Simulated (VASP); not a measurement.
Method: vdW-DF2, VASP's PBE PAW potentials (set 64) (plane waves; VASP 6.6.1).

VASP input:

### KPOINTS
```
Automatic
0
gamma
  14 14 14
0 0 0
```

POSCAR:
```
TaC
1
    0.0000000000     2.3235510550     2.3235510550
    2.3235510550     0.0000000000     2.3235510550
    2.3235510550     2.3235510550     0.0000000000
Ta C
1 1
Direct
  0.0000000000   0.0000000000   0.0000000000
  0.5000000000   0.5000000000   0.5000000000
```

INCAR:
```
# general
SYSTEM  =TaC
PREC    =Accurate
ENCUT   =520   # plane-wave cut-off (eV)
LREAL   =.FALSE.
LASPH   =.TRUE.   # aspherical one-centre terms

# electronic loop
EDIFF   =1E-7   # SCF stop (eV)
NELM    =100
ALGO    =Normal   # blocked Davidson
LMAXMIX =6   # l cut-off of mixed one-centre charges

# smearing
ISMEAR  =1   # Methfessel-Paxton
SIGMA   =0.1   # width (eV)

# functional
GGA     =ML
LUSE_VDW=.TRUE.
AGGAC   =0.0
ZAB_VDW =-1.8867

# ions
ISIF    =2   # forces and stress, cell fixed

# output
LWAVE   =.FALSE.
LCHARG  =.FALSE.
```

POTCAR, in this order: Ta_pv C (PBE.64 set). Program: vasp_std.

Unless said otherwise, spin-orbit coupling is left out, though it shifts the bands of the heavy elements here.

**Question.** What does the run give for the energy per atom (σ→0), pressure, band gap (on the k-mesh)?

**Answer.** 
```json
{
 "energy per atom (σ→0)": "-8.190 eV/atom",
 "band gap (on the k-mesh)": "none (metal, semimetal or under 0.01 eV)",
 "pressure": "-14.52 GPa"
}
```

**OSZICAR**
```
...
DAV:  10    -0.163797904036E+02   -0.25513E-03   -0.29595E-03  2712   0.477E-01    0.431E-02
DAV:  11    -0.163797888654E+02    0.15382E-05   -0.10702E-04  2720   0.101E-01    0.147E-02
DAV:  12    -0.163797962281E+02   -0.73627E-05   -0.45458E-05  2554   0.649E-02    0.832E-03
DAV:  13    -0.163797957462E+02    0.48197E-06   -0.17428E-06  2741   0.139E-02    0.239E-03
DAV:  14    -0.163797962820E+02   -0.53582E-06   -0.10859E-06  2465   0.986E-03    0.818E-04
DAV:  15    -0.163797964402E+02   -0.15822E-06   -0.11792E-07  1325   0.328E-03    0.329E-04
DAV:  16    -0.163797964218E+02    0.18377E-07   -0.14411E-08  1231   0.140E-03
   1 F= -.16379796E+02 E0= -.16379590E+02  d E =-.618738E-03
```

The compound is TaC in the rock salt structure. This cell is one point of a volume scan, at 1.06 of the reference volume. The electron count is odd and the run is not spin-polarised, which forces a metal.
